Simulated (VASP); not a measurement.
**Zr on the Cu site in a supercell of Cu**

Aim: the formation energy and local structure of Zr on the Cu site in Cu.

Method: PBEsol; plane waves and PAW (Cu), in the first sound run; inputs show where later runs differ, in VASP 6.6.1.

This is a report of a sequence of runs, with most program output left out.

## Step 1: The host crystal

The structure is cubic, space group Fm-3m (No. 225). Conventional cell: a = 3.610 Å, b = 3.610 Å, c = 3.610 Å, α = 90.00°, β = 90.00°, γ = 90.00°. Cu has 12 Cu at 2.55 Å nearest.

As a file:

```cif
data_structure
_symmetry_space_group_name_H-M 'P 1'
_symmetry_Int_Tables_number 1
_cell_length_a 2.5527
_cell_length_b 2.5527
_cell_length_c 2.5527
_cell_angle_alpha 60.000
_cell_angle_beta 60.000
_cell_angle_gamma 60.000
_cell_volume 11.76
loop_
_atom_site_label
_atom_site_type_symbol
_atom_site_fract_x
_atom_site_fract_y
_atom_site_fract_z
_atom_site_occupancy
Cu1 Cu 0.00000 0.00000 0.00000 1
```

## Step 2: The host at zero pressure

The later steps need the crystal at this functional's own lattice; a raised cutoff keeps the stress reliable while the cell changes.

Contents of INCAR:

```
SYSTEM = Cu
PREC = Accurate
ENCUT = 390
EDIFF = 1E-06
NELM = 120
ISMEAR = 1
SIGMA = 0.15
LREAL = .FALSE.
ALGO = Normal
GGA = PS
NBANDS = 11
LASPH = .TRUE.
LORBIT = 11
LWAVE = .FALSE.
LCHARG = .FALSE.
KPAR = 4
IBRION = 2
NSW = 40
ISIF = 3
EDIFFG = -0.02
POTIM = 0.4
```

Contents of POSCAR:

```
Cu
1.0
    0.0000000000      1.8050000000      1.8050000000
    1.8050000000      0.0000000000      1.8050000000
    1.8050000000      1.8050000000      0.0000000000
Cu
1
Direct
    0.0000000000      0.0000000000      0.0000000000
```

Contents of KPOINTS:

```
Automatic mesh
0
Gamma
16 16 16
0 0 0
```

The projector-augmented-wave data sets are Cu (PBE family, release 64).

Run with:

```bash
$ mpirun -np 4 vasp_std
```

Run time: 8.2 s. Hardware: 4 MPI ranks of Intel Xeon Platinum 8259CL at 2.50GHz (Skylake/Cascade Lake), shared host; peak memory 0.45 GiB.

This run has no spin polarisation. Its electron count is odd, so without a moment it is a metal by construction. The PAW data sets were made with PBE, which is usual practice but a small mismatch for other functionals. The run keeps the 48 symmetry operations of its start, so it cannot find a distortion of lower symmetry.

Relaxation path:

| step | energy less that of the first step (eV) | largest force (eV/Å) | pressure (GPa) | volume (Å³) |
| --- | --- | --- | --- | --- |
| 1 | 0.0000 | 0.0000 | -5.79 | 11.76 |
| 2 | -0.0078 | 0.0000 | 1.88 | 11.19 |
| 3 | -0.0085 | 0.0000 | 0.00 | 11.31 |

| conventional cell, symmetrised | before | after | change |
| --- | --- | --- | --- |
| a (Å) | 3.610 | 3.564 | -1.3 % |
| b (Å) | 3.610 | 3.564 | -1.3 % |
| c (Å) | 3.610 | 3.564 | -1.3 % |
| volume (Å³/atom) | 11.76 | 11.31 | -3.8 % |

Final coordinates:

```xyz
1
Lattice="0.0000 1.7818 1.7818 1.7818 0.0000 1.7818 1.7818 1.7818 0.0000" Properties=species:S:1:pos:R:3 pbc="T T T"
Cu    0.0000    0.0000    0.0000
```

This step gave:

| Quantity | Value |
| --- | --- |
| electronic cycles | 26 |
| electrons | 11 |
| free energy (TOTEN) | -4.312 eV |
| Fermi energy | 7.901 eV |
| metallic | yes |

The run ended after 3 ionic steps, 0.008 eV below its first step, once forces and stress met EDIFFG = -0.02.

## Step 3: The supercell without the defect

System of this step: Cu. It takes space group Fm-3m (No. 225, cubic). Conventional cell: a = 3.564 Å, b = 3.564 Å, c = 3.564 Å, α = 90.00°, β = 90.00°, γ = 90.00°. Nearest to Cu lie 12 Cu at 2.52 Å.

The same cell, mesh and cutoff without the defect give the energy to subtract and, in a gapped host, the band edges to count from, so that most errors cancel.

Contents of INCAR:

```
SYSTEM = Cu
PREC = Normal
ENCUT = 300
EDIFF = 1E-05
NELM = 120
ISMEAR = 1
SIGMA = 0.2
LREAL = Auto
ALGO = Fast
GGA = PS
NBANDS = 204
LASPH = .TRUE.
LORBIT = 11
LWAVE = .FALSE.
LCHARG = .FALSE.
KPAR = 4
```

Contents of POSCAR:

```
Cu
1.0
    7.1271071780      0.0000000000      0.0000000000
    0.0000000000      7.1271071780      0.0000000000
    0.0000000000      0.0000000000      7.1271071780
Cu
32
Direct
    0.5000000000      0.0000000000      0.0000000000
    0.7500000000      0.2500000000      0.0000000000
    0.7500000000      0.0000000000      0.2500000000
    0.0000000000      0.0000000000      0.0000000000
    0.2500000000      0.2500000000      0.0000000000
    0.5000000000      0.5000000000      0.0000000000
    0.7500000000      0.7500000000      0.0000000000
    0.2500000000      0.0000000000      0.2500000000
    0.5000000000      0.2500000000      0.2500000000
    0.7500000000      0.5000000000      0.2500000000
    0.5000000000      0.0000000000      0.5000000000
    0.7500000000      0.2500000000      0.5000000000
    0.7500000000      0.0000000000      0.7500000000
    0.0000000000      0.5000000000      0.0000000000
    0.2500000000      0.7500000000      0.0000000000
    0.0000000000      0.2500000000      0.2500000000
    0.2500000000      0.5000000000      0.2500000000
    0.5000000000      0.7500000000      0.2500000000
    0.0000000000      0.0000000000      0.5000000000
    0.2500000000      0.2500000000      0.5000000000
    0.5000000000      0.5000000000      0.5000000000
    0.7500000000      0.7500000000      0.5000000000
    0.2500000000      0.0000000000      0.7500000000
    0.5000000000      0.2500000000      0.7500000000
    0.7500000000      0.5000000000      0.7500000000
    0.0000000000      0.7500000000      0.2500000000
    0.0000000000      0.5000000000      0.5000000000
    0.2500000000      0.7500000000      0.5000000000
    0.0000000000      0.2500000000      0.7500000000
    0.2500000000      0.5000000000      0.7500000000
    0.5000000000      0.7500000000      0.7500000000
    0.0000000000      0.7500000000      0.7500000000
```

Contents of KPOINTS:

```
Automatic mesh
0
Monkhorst-Pack
5 5 5
0 0 0
```

Run with:

```bash
$ mpirun -np 4 vasp_std
```

Elapsed: 88 s, on 4 MPI ranks; peak memory 1.3 GiB; 5.8 min of CPU time.

Numbers from this step:

```
electronic cycles       : 15
electrons               : 352
free energy (TOTEN)     : -137.8675 eV
energy at zero smearing : -137.8652 eV
Fermi energy            : 7.861 eV
```

At this cutoff and mesh the cell shows a pressure of -2.5 GPa, where the relaxation had removed it: an error of the smaller basis, which host and defect cells share.

The host is treated as a metal, as its relaxation found a gap under 0.3 eV or none, and only the neutral defect is run.

## Step 4: Reference Zr

This step: PBEsol; plane waves and PAW (Zr_sv) (VASP 6.6.1).

System of this step: Zr. It takes space group P6_3/mmc (No. 194, hexagonal). Conventional cell: a = 3.230 Å, b = 3.230 Å, c = 5.145 Å, α = 90.00°, β = 90.00°, γ = 120.00°. Nearest to Zr lie 12 Zr at 3.18 to 3.23 Å.

The reference for Zr is its crystal, relaxed at the cutoff of the large cell.

Contents of INCAR:

```
SYSTEM = Zr
PREC = Normal
ENCUT = 300
EDIFF = 1E-05
NELM = 120
ISMEAR = 1
SIGMA = 0.1
LREAL = Auto
ALGO = Fast
GGA = PS
NBANDS = 18
LASPH = .TRUE.
LORBIT = 11
LWAVE = .FALSE.
LCHARG = .FALSE.
KPAR = 4
IBRION = 2
NSW = 25
ISIF = 3
EDIFFG = -0.02
POTIM = 0.4
```

Contents of POSCAR:

```
Zr
1.0
    3.2300000000      0.0000000000      0.0000000000
   -1.6150000000      2.7972620542      0.0000000000
    0.0000000000      0.0000000000      5.1453900000
Zr
2
Direct
    0.0000000000      0.0000000000      0.0000000000
    0.3333333333      0.6666666667      0.5000000000
```

Contents of KPOINTS:

```
Automatic mesh
0
Gamma
9 9 5
0 0 0
```

Potentials, in the order of the species: Zr_sv (PBE family, release 64).

Run with:

```bash
$ mpirun -np 4 vasp_std
```

The job ended after 23 s (4 MPI ranks; peak memory 0.47 GiB; 86 s of CPU time).

The k-mesh is coarse for a metal. The run keeps the 24 symmetry operations of its start, so it cannot find a distortion of lower symmetry.

Relaxation path:

| step | energy less that of the first step (eV) | largest force (eV/Å) | pressure (GPa) | volume (Å³) |
| --- | --- | --- | --- | --- |
| 1 | 0.0000 | 0.0000 | -3.60 | 46.49 |
| 2 | -0.0164 | 0.0000 | 2.06 | 43.73 |
| 3 | -0.0220 | 0.0000 | -0.02 | 44.63 |
| 4 | -0.0220 | 0.0000 | 0.03 | 44.59 |
| 5 | -0.0219 | 0.0000 | 0.12 | 44.55 |
| 6 | -0.0226 | 0.0000 | 0.20 | 44.56 |
| 7 | -0.0228 | 0.0000 | 0.17 | 44.56 |
| 8 | -0.0228 | 0.0000 | -0.24 | 44.70 |
| 9 | -0.0229 | 0.0000 | 0.00 | 44.65 |

| conventional cell, symmetrised | before | after | change |
| --- | --- | --- | --- |
| a (Å) | 3.230 | 3.171 | -1.8 % |
| b (Å) | 3.230 | 3.171 | -1.8 % |
| c (Å) | 5.145 | 5.127 | -0.4 % |
| volume (Å³/atom) | 23.24 | 22.32 | -4.0 % |

The relaxed structure:

```xyz
2
Lattice="3.1712 0.0000 0.0000 -1.5856 2.7464 0.0000 0.0000 0.0000 5.1265" Properties=species:S:1:pos:R:3 pbc="T T T"
Zr    0.0000    0.0000    0.0000
Zr    0.0000    1.8309    2.5633
```

This step gave:

* electronic cycles: 69
* electrons: 24
* free energy (TOTEN): -18.16 eV
* energy at zero smearing: -18.16 eV
* Fermi energy: 9.357 eV

The run ended after 9 ionic steps, 0.023 eV below its first step, once forces and stress met EDIFFG = -0.02.

Energy at zero smearing: -18.15583 eV.

## Step 5: The defect cell

This step: PBEsol; plane waves and PAW (Zr_sv, Cu) (VASP 6.6.1).

System of this step: ZrCu31. The cell holds 32 atoms: 1 Zr and 31 Cu. Its edges and angles: a = 7.127 Å, b = 7.127 Å, c = 7.127 Å, α = 90.0°, β = 90.0°, γ = 90.0°. It derives from Cu. Nearest the centre at fractional (0.500, 0.000, 0.000): Zr1 at 0.00 Å, Cu2 at 2.52 Å, Cu3 at 2.52 Å, Cu5 at 2.52 Å, Cu8 at 2.52 Å, Cu7 at 2.52 Å, Cu13 at 2.52 Å, Cu9 at 2.52 Å.

The host is treated as a metal, since its gap is under 0.3 eV or closed. The run keeps 48 symmetry operations, which cuts the number of k-points but bars distortions that break them. The atoms relax at the host's fixed cell.

Contents of INCAR:

```
SYSTEM = ZrCu31
PREC = Normal
ENCUT = 300
EDIFF = 1E-05
NELM = 120
ISMEAR = 1
SIGMA = 0.2
LREAL = Auto
ALGO = Fast
GGA = PS
NBANDS = 204
LASPH = .TRUE.
LORBIT = 11
LWAVE = .FALSE.
LCHARG = .TRUE.
KPAR = 4
IBRION = 2
NSW = 50
ISIF = 2
EDIFFG = -0.03
POTIM = 0.4
MAXMIX = 40
ISYM = 2
```

Contents of POSCAR:

```
ZrCu31
1.0
    7.1271071780      0.0000000000      0.0000000000
    0.0000000000      7.1271071780      0.0000000000
    0.0000000000      0.0000000000      7.1271071780
Zr Cu
1 31
Direct
    0.5000000000      0.0000000000      0.0000000000
    0.7500000000      0.2500000000      0.0000000000
    0.7500000000      0.0000000000      0.2500000000
    0.0000000000      0.0000000000      0.0000000000
    0.2500000000      0.2500000000      0.0000000000
    0.5000000000      0.5000000000      0.0000000000
    0.7500000000      0.7500000000      0.0000000000
    0.2500000000      0.0000000000      0.2500000000
    0.5000000000      0.2500000000      0.2500000000
    0.7500000000      0.5000000000      0.2500000000
    0.5000000000      0.0000000000      0.5000000000
    0.7500000000      0.2500000000      0.5000000000
    0.7500000000      0.0000000000      0.7500000000
    0.0000000000      0.5000000000      0.0000000000
    0.2500000000      0.7500000000      0.0000000000
    0.0000000000      0.2500000000      0.2500000000
    0.2500000000      0.5000000000      0.2500000000
    0.5000000000      0.7500000000      0.2500000000
    0.0000000000      0.0000000000      0.5000000000
    0.2500000000      0.2500000000      0.5000000000
    0.5000000000      0.5000000000      0.5000000000
    0.7500000000      0.7500000000      0.5000000000
    0.2500000000      0.0000000000      0.7500000000
    0.5000000000      0.2500000000      0.7500000000
    0.7500000000      0.5000000000      0.7500000000
    0.0000000000      0.7500000000      0.2500000000
    0.0000000000      0.5000000000      0.5000000000
    0.2500000000      0.7500000000      0.5000000000
    0.0000000000      0.2500000000      0.7500000000
    0.2500000000      0.5000000000      0.7500000000
    0.5000000000      0.7500000000      0.7500000000
    0.0000000000      0.7500000000      0.7500000000
```

Contents of KPOINTS:

```
Automatic mesh
0
Monkhorst-Pack
5 5 5
0 0 0
```

The projector-augmented-wave data sets are Zr_sv and Cu (PBE family, release 64).

Run with:

```bash
$ mpirun -np 4 vasp_std
```

It took 6.7 min on 4 MPI ranks; peak memory 1.4 GiB.

Step by step:

| step | energy less that of the first step (eV) | largest force (eV/Å) |
| --- | --- | --- |
| 1 | 0.0000 | 0.9861 |
| 2 | -0.3397 | 0.4855 |
| 3 | -0.4566 | 0.1583 |
| 4 | -0.4568 | 0.1603 |
| 5 | -0.4678 | 0.0818 |
| 6 | -0.4715 | 0.0029 |

The atoms that moved most (Å):

| atom | dx | dy | dz | length |
| --- | --- | --- | --- | --- |
| Cu2 | 0.056 | 0.056 | 0.000 | 0.079 |
| Cu3 | 0.056 | 0.000 | 0.056 | 0.079 |
| Cu7 | 0.056 | -0.056 | 0.000 | 0.079 |
| Cu9 | 0.000 | 0.056 | 0.056 | 0.079 |
| Cu13 | 0.056 | 0.000 | -0.056 | 0.079 |
| Cu31 | 0.000 | -0.056 | -0.056 | 0.079 |
| Cu24 | 0.000 | 0.056 | -0.056 | 0.079 |
| Cu18 | 0.000 | -0.056 | 0.056 | 0.079 |

Final coordinates:

```xyz
32
Lattice="7.1271 0.0000 0.0000 0.0000 7.1271 0.0000 0.0000 0.0000 7.1271" Properties=species:S:1:pos:R:3 pbc="T T T"
Zr    3.5636    0.0000    0.0000
Cu    5.4013    1.8378    0.0000
Cu    5.4013    0.0000    1.8378
Cu    0.0000    0.0000    0.0000
Cu    1.7258    1.8378    0.0000
Cu    3.5636    3.5636    0.0000
Cu    5.4013    5.2893    0.0000
Cu    1.7258    0.0000    1.8378
Cu    3.5636    1.8378    1.8378
Cu    5.3602    3.5636    1.7966
Cu    3.5636    0.0000    3.5636
Cu    5.3602    1.7966    3.5636
Cu    5.4013    0.0000    5.2893
Cu    0.0000    3.5636    0.0000
Cu    1.7258    5.2893    0.0000
Cu    0.0000    1.7966    1.7966
Cu    1.7669    3.5636    1.7966
Cu    3.5636    5.2893    1.8378
Cu    0.0000    0.0000    3.5636
Cu    1.7669    1.7966    3.5636
Cu    3.5636    3.5636    3.5636
Cu    5.3602    5.3305    3.5636
Cu    1.7258    0.0000    5.2893
Cu    3.5636    1.8378    5.2893
Cu    5.3602    3.5636    5.3305
Cu    0.0000    5.3305    1.7966
Cu    0.0000    3.5636    3.5636
Cu    1.7669    5.3305    3.5636
Cu    0.0000    1.7966    5.3305
Cu    1.7669    3.5636    5.3305
Cu    3.5636    5.2893    5.2893
Cu    0.0000    5.3305    5.3305
```

Numbers from this step:

```
electronic cycles       : 65
electrons               : 353
free energy (TOTEN)     : -142.0855 eV
energy at zero smearing : -142.0898 eV
Fermi energy            : 8.461 eV
```

Valence density in the ac plane at fractional y = 0.000, through the centre, with atoms of Zr and Cu within 0.45 Å of it. It is the smooth field of the valence electrons, not physical close to the nuclei.

Ten even steps from '_' (0 e/Å³) to '@' (16 e/Å³), each cell a mean:
```
**::____________..::--::____________..==
..________________....________________..
________________________________________
________::--..______________..--..______
______::##%%--____________..++@@==______
______..**##::______________==%%==______
________..::________________..::..______
________________________________________
==..______________::==..______________::
@@==____________..**@@==____________..**
**::____________..==**::____________..==
..________________....________________..
________________________________________
______..====..______________--++::______
______::%%@@--____________..**@@++______
______..==++..______________--**--______
__________..__________________..________
________________________________________
==..______________::::..______________::
@@==____________..----::____________..**
```
Columns run along a (7.1 Å), rows up along c (7.1 Å). Atoms in or near the plane, at fractional coordinates: Zr at (0.50, 0.00), Cu at (0.76, 0.26), Cu at (0.00, 0.00), Cu at (0.24, 0.26), Cu at (0.50, 0.50), Cu at (0.76, 0.74), Cu at (0.00, 0.50), Cu at (0.24, 0.74).

The run ended after 6 ionic steps, 0.471 eV below its first step, once the forces on the free atoms met EDIFFG = -0.03.

The 12 first neighbours (Cu) lie 2.52 Å from the site in the perfect crystal and 2.60 Å on average after the relaxation (+3.1 %).

## Step 6: Formation energies

This step: point defect, PBEsol; plane waves and PAW (VASP 6.6.1).

No new run; the numbers come from the runs before.

This step gave:

* formation energy of the neutral defect: 0.5450 eV

Formation energy:

| formation energy (eV) | largest move (Å) |
| --- | --- |
| 0.545 | 0.07921 |

E_f is E(defect cell) less E(perfect cell), corrected for the atoms exchanged with their references.

References, in eV an atom: Zr -9.078 (crystal P6_3/mmc) and Cu -4.308 (the host). They were run at the supercell's cutoff and functional, without U, and count each element from its own phase.

## Step 7: Results

```json
{
 "formation energy at charge 0": "0.545 eV"
}
```

What this shows: Zr on the Cu site costs 0.54 eV, with every exchanged atom at the energy of its element. The 12 first neighbours (Cu) lie 2.52 Å from the site in the perfect crystal and 2.60 Å on average after the relaxation (+3.1 %). With metallic smearing the value can move by tenths of an eV with the k mesh. The supercell of 32 atoms is small, so interactions between images remain.

[Lines on the potential files, build, host, timing and source positions are cut from VASP's logs without a mark.]

[Logs are printed without paths, hosts, clocks, repeated set-up lines and the standing remarks that a program may print on its own settings, such as how far it seeks lower states.]

[Hosts, paths, dates, database ids (printed as entryN), source tags and the programs' standing remarks are cut or masked in the printed files.]

[Runs that stopped without an error message from VASP are left out.]

[In band tables of VASP the shares of atoms and orbitals are scaled to a sum of 1 inside the atoms' spheres.]
